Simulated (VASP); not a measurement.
A cell of EuS (rock salt) at the zero-stress lattice constant of the level below, which is clearly shorter than the measured one:

```xyz
2
Lattice="0.0000 2.8886 2.8886 2.8886 0.0000 2.8886 2.8886 2.8886 0.0000" Properties=species:S:1:pos:R:3 pbc="T T T"
Eu     0.0000     0.0000     0.0000
S      2.8886     2.8886     2.8886
```

All values below come from PBEsol GGA, VASP's PBE PAW potentials (set 64) (plane waves; VASP).

The 4f electrons are frozen in the core of the lanthanide potential, so 4f levels, which can set the real gap, and their magnetism are missing.

```csv
run,ΔE (meV/atom),σxx,σyy,σzz,"largest shear component, with its sign (GPa)",gap (eV)
as it is,0.0,0.00,0.00,0.00,0.00,1.73
after one change,61.0,-5.90,-5.90,-5.90,0.00,2.05
```
Stress is in GPa, positive when the cell is compressed; gaps are those on the k-mesh, and 0.00 means metallic.

Task: Name the change that produced these shifts.
A. shear strain γ_xz = +1.0 %
B. uniaxial strain of +1.5 % along x
C. isotropic strain of +4.0 %
D. isotropic strain of +2.0 %

Result: C, isotropic strain of +4.0 %

The compound is EuS in the rock salt structure.
